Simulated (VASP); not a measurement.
# FeSi2 (Linzhiite) (P4/mmm) in VASP: notebook

The runs below take FeSi2 (Linzhiite) through core levels, phonons, elastic constants, with PBEsol.

Program: VASP 6.6.1. These are calculated values, not measurements. Logs are shortened: lines on timing, memory, paths and dates and some standing lists are left out, and cuts for length are marked.

**1. Starting point**

The structure is tetragonal, space group P4/mmm (No. 123). Conventional cell: a = 2.684 Å, b = 2.684 Å, c = 5.128 Å, α = 90.00°, β = 90.00°, γ = 90.00°. Fe (site symmetry 4/mmm) is surrounded by 8 Si at 2.35 Å and 4 Fe at 2.68 Å. Si (site symmetry 4mm) is surrounded by 4 Fe at 2.35 Å and 5 Si at 2.36 to 2.68 Å.

**2. Core levels, PBEsol, collinear spin, ferromagnetic start**

Input file INCAR:

```
SYSTEM = FeSi2
PREC     = Accurate       ! precision mode
ENCUT    = 520            ! plane-wave cutoff, eV
EDIFF    = 1E-6           ! SCF threshold, eV
ISMEAR   = 0              ! smearing method
SIGMA    = 0.02           ! smearing width, eV
LREAL    = .FALSE.        ! projectors in reciprocal space
LASPH    = .TRUE.         ! aspherical terms in the spheres
NELM     = 100            ! most SCF steps
ALGO     = Fast           ! electronic algorithm
ISIF     = 2              ! what is computed and relaxed
LWAVE    = .FALSE.        ! write WAVECAR
LCHARG   = .FALSE.        ! write CHGCAR
ISPIN    = 2              ! spin polarisation
MAGMOM   = 3 0 0          ! initial moments
LORBIT   = 11             ! projections on sites
LMAXMIX  = 4              ! l up to which the mixer works
GGA      = PS             ! functional
ICORELEVEL= 1
```

Input file KPOINTS:

```
regular mesh
0
G
  10 10 5
  0 0 0
```

Input file POSCAR:

```
FeSi2
1.0
    2.6840000000      0.0000000000      0.0000000000
    0.0000000000      2.6840000000      0.0000000000
    0.0000000000      0.0000000000      5.1280000000
Fe Si
1 2
Direct
    0.0000000000      0.0000000000      0.0000000000
    0.5000000000      0.5000000000      0.7300000000
    0.5000000000      0.5000000000      0.2700000000
```

Potentials or basis: VASP PAW PBE potentials, release 64 (Fe, Si).

Run with:

```sh
> cat potpaw_PBE.64/Fe/POTCAR potpaw_PBE.64/Si/POTCAR > POTCAR
> mpirun -np 1 vasp_std > vasp.out
```

OUTCAR:

```text
SYSTEM = FeSi2
   PREC = Accurate
   ENCUT = 520
   EDIFF = 1E-6
   ISMEAR = 0
   LREAL = .FALSE.
   LASPH = .TRUE.
   NELM = 100
   ISIF = 2
   ISPIN = 2
   LORBIT = 11
   GGA = PS

 ion  position               nearest neighbor table
   1  0.000  0.000  0.000-   2 2.35   3 2.35   2 2.35   3 2.35   2 2.35   3 2.35   2 2.35   3 2.35

   2  0.500  0.500  0.730-   1 2.35   1 2.35   1 2.35   1 2.35   3 2.36   3 2.77
   3  0.500  0.500  0.270-   1 2.35   1 2.35   1 2.35   1 2.35   2 2.36   2 2.77

  LATTYP: Found a simple tetragonal cell.
 ALAT       =     2.6840000000
 C/A-ratio  =     1.9105812221

  Lattice vectors:

 A1 = (   2.6840000000,   0.0000000000,   0.0000000000)
 A2 = (   0.0000000000,   2.6840000000,   0.0000000000)
 A3 = (   0.0000000000,   0.0000000000,   5.1280000000)

Analysis of symmetry for initial positions (statically):
=====================================================================
 Subroutine PRICEL returns:
 Original cell was already a primitive cell.

 Routine SETGRP: Setting up the symmetry group for a
 simple tetragonal supercell.

 Subroutine GETGRP returns: Found 16 space group operations
 (whereof 16 operations were pure point group operations)
 out of a pool of 16 trial point group operations.

The static configuration has the point symmetry D_4h.

Analysis of symmetry for dynamics (positions and initial velocities):
=====================================================================
 Subroutine PRICEL returns:
 Original cell was already a primitive cell.

 Routine SETGRP: Setting up the symmetry group for a
 simple tetragonal supercell.

 Subroutine GETGRP returns: Found 16 space group operations
 (whereof 16 operations were pure point group operations)
 out of a pool of 16 trial point group operations.

The dynamic configuration has the point symmetry D_4h.

Analysis of structural, dynamic, and magnetic symmetry:
=====================================================================
 Subroutine PRICEL returns:
 Original cell was already a primitive cell.

 Routine SETGRP: Setting up the symmetry group for a
 simple tetragonal supercell.

 Subroutine GETGRP returns: Found 16 space group operations
 (whereof 16 operations were pure point group operations)
 out of a pool of 16 trial point group operations.

The overall configuration has the point symmetry D_4h.

 Subroutine INISYM returns: Found 16 space group operations
 (whereof 16 operations are pure point group operations),
 and found     1 'primitive' translations

----------------------------------------------------------------------------------------

[... 165 lines left out ...]
      2       0.7254      1.00000
      3       1.9375      1.00000
      4       6.2310      1.00000
      5       8.2259      1.00000
      6       8.3679      1.00000
      7       8.3679      1.00000
      8       9.2388      1.00000
      9      14.5013      0.00000
     10      14.5013      0.00000
     11      16.3848      0.00000
     12      17.0815      0.00000
     13      17.9345      0.00000
     14      18.0862      0.00000
[... 256 lines left out ...]
 k-point    17 :       0.4000    0.3000    0.0000
  band No.  band energies     occupation
      1       0.4717      1.00000
      2       3.8013      1.00000
      3       4.3017      1.00000
      4       5.3333      1.00000
      5       5.7759      1.00000
      6       7.4384      1.00000
      7       8.0470      1.00000
      8       9.7180      1.00000
      9      10.0846      0.00000
     10      11.9229      0.00000
     11      12.0051      0.00000

 Fermi energy:         9.9281008107

 spin component 2

 k-point     1 :       0.0000    0.0000    0.0000
  band No.  band energies     occupation
      1      -4.0359      1.00000
      2       0.7201      1.00000
      3       1.9498      1.00000
      4       6.3837      1.00000
      5       8.3150      1.00000
      6       8.4319      1.00000
      7       8.4319      1.00000
      8       9.3033      1.00000
      9      14.4995      0.00000
     10      14.4995      0.00000
     11      16.3833      0.00000
     12      17.1190      0.00000
     13      17.9569      0.00000
     14      18.0817      0.00000
[... 377 lines left out ...]
      1      -3.0120      1.00000
      2       0.0896      1.00000
      3       4.0844      1.00000
      4       6.1566      1.00000
      5       7.5674      1.00000
      6       8.1956      1.00000
      7       8.5597      1.00000
      8       8.7088      1.00000
      9      11.0777      0.00000
     10      13.7292      0.00000
     11      15.0914      0.00000
     12      15.7722      0.00000
     13      17.9085      0.00000
     14      18.6272      0.00000

 [... further k-points ...]

------------------------ aborting loop because EDIFF is reached ----------------------------------------

  FORCE on cell =-STRESS in cart. coord.  units (eV):
  Direction    XX          YY          ZZ          XY          YZ          ZX
  --------------------------------------------------------------------------------------
  -------------------------------------------------------------------------------------
  Total       -0.1372085     -0.1372085     -0.5301757      0.0000000      0.0000000      0.0000000
  in kB       -5.9508436     -5.9508436    -22.9941491      0.0000000      0.0000000      0.0000000
  external PRESSURE =     -11.6319455 kB  Pullay stress =       0.0000000 kB

 VOLUME and BASIS-vectors are now :
 -----------------------------------------------------------------------------
  energy-cutoff  :      520.00
  volume of cell :       36.94
      direct lattice vectors                 reciprocal lattice vectors
     2.684000000  0.000000000  0.000000000     0.372578241  0.000000000  0.000000000
     0.000000000  2.684000000  0.000000000     0.000000000  0.372578241  0.000000000
     0.000000000  0.000000000  5.128000000     0.000000000  0.000000000  0.195007800

 POSITION                                       TOTAL-FORCE (eV/Angst)
 -----------------------------------------------------------------------------------
      0.00000      0.00000      0.00000         0.000000     -0.000000      0.000000
      1.34200      1.34200      3.74344        -0.000000      0.000000     -0.276473
      1.34200      1.34200      1.38456         0.000000     -0.000000      0.276473
 -----------------------------------------------------------------------------------
    total drift:                               -0.000000      0.000000     -0.000000

  FREE ENERGIE OF THE ION-ELECTRON SYSTEM (eV)
  ---------------------------------------------------
  free  energy   TOTEN  =       -21.9488115435 eV

  energy  without entropy=      -21.9486008685  energy(sigma->0) =      -21.94870621

 total charge

# of ion       s       p       d       tot
------------------------------------------
    1        0.468   0.705   6.708   7.882
    2        0.733   0.893   0.000   1.626
    3        0.733   0.893   0.000   1.626
--------------------------------------------------
tot          1.934   2.491   6.708  11.133

 magnetization (x)

# of ion       s       p       d       tot
------------------------------------------
    1       -0.001  -0.002   0.107   0.104
    2       -0.001  -0.001   0.000  -0.002
    3       -0.001  -0.001   0.000  -0.002
--------------------------------------------------
tot         -0.002  -0.004   0.107   0.101
```

OSZICAR:

```text
N       E                     dE             d eps       ncg     rms          rms(c)
DAV:   1     0.612627782596E+02    0.61263E+02   -0.70074E+03  3552   0.111E+03
DAV:   2    -0.192124486727E+02   -0.80475E+02   -0.72638E+02  3618   0.219E+02
DAV:   3    -0.228070949332E+02   -0.35946E+01   -0.34530E+01  4862   0.509E+01
DAV:   4    -0.228835940685E+02   -0.76499E-01   -0.76300E-01  4052   0.701E+00
DAV:   5    -0.228856471427E+02   -0.20531E-02   -0.20527E-02  4866   0.122E+00    0.195E+01
RMM:   6    -0.260558039454E+02   -0.31702E+01   -0.21523E+01  4105   0.630E+01    0.192E+01
RMM:   7    -0.220031891579E+02    0.40526E+01   -0.65940E+00  3543   0.370E+01    0.645E+00
RMM:   8    -0.219456442314E+02    0.57545E-01   -0.58186E-01  3967   0.658E+00    0.233E+00
RMM:   9    -0.219534559408E+02   -0.78117E-02   -0.14107E-01  4166   0.362E+00    0.157E+00
RMM:  10    -0.219497175130E+02    0.37384E-02   -0.56963E-02  4521   0.189E+00    0.554E-01
RMM:  11    -0.219488307518E+02    0.88676E-03   -0.10010E-02  4330   0.701E-01    0.282E-01
RMM:  12    -0.219487368455E+02    0.93906E-04   -0.16221E-03  4573   0.383E-01    0.196E-01
RMM:  13    -0.219487988562E+02   -0.62011E-04   -0.47367E-04  4580   0.146E-01    0.940E-02
RMM:  14    -0.219488059579E+02   -0.71017E-05   -0.99863E-05  4433   0.817E-02    0.262E-02
RMM:  15    -0.219488112997E+02   -0.53418E-05   -0.17386E-05  4414   0.401E-02    0.869E-03
RMM:  16    -0.219488115435E+02   -0.24383E-06   -0.35238E-06  3446   0.156E-02
   1 F= -.21948812E+02 E0= -.21948706E+02  d E =-.210675E-03  mag=     0.1008
```

stdout:

```text
POSCAR found type information on POSCAR FeSi
 POSCAR found :  2 types and       3 ions
 scaLAPACK will be used
 -----------------------------------------------------------------------------
|                                                                             |
|                                                                             |
|     You enforced a specific xc type in the INCAR file but a different       |
|     I HOPE YOU KNOW WHAT YOU ARE DOING!                                     |
|                                                                             |
 -----------------------------------------------------------------------------

 LDA part: xc-table for (Slater+PW92), standard interpolation
 POSCAR, INCAR and KPOINTS ok, starting setup
 FFT: planning ... GRIDC
 FFT: planning ... GRID_SOFT
 FFT: planning ... GRID
 WAVECAR not read
 entering main loop
```

Run time: 26 s. Hardware: 1 thread of Intel Xeon 6975P-C (Granite Rapids), shared host; peak memory 0.19 GiB.

Results:

| Property | Result |
| --- | --- |
| Free energy | -21.9488 eV |
| Pressure | -1.2 GPa |
| Largest force | 0.276 eV/Å |
| Band gap on the k mesh | none (metal or under the smearing width) |
| Net moment | 0.10 μB per cell |
| Site moments | Fe +0.10; Si -0.00 μB |
| Valence electrons inside the program's atomic spheres | Fe 7.88; Si 1.63 |

Forces on the atoms (eV/Å):
```
Fe   0.000  0.000  0.000
Si   0.000  0.000 -0.276
Si   0.000  0.000  0.276
```

Stress tensor (GPa, compression positive):
```
-0.60  0.00  0.00
 0.00 -0.60  0.00
 0.00  0.00 -2.30
```

Core levels (eV, on the scale of the bands):
```
atom                                                levels
1 Fe  1s -6982.2, 2s -803.4, 2p -682.2, 3s -77.2, 3p -43.3
2 Si                       1s -1771.0, 2s -124.8, 2p -80.8
3 Si                       1s -1771.0, 2s -124.8, 2p -80.8
```

Caveat: the PAW data sets were made with another functional, which shifts forces and pressure a little.

[end of part 1 of 2]
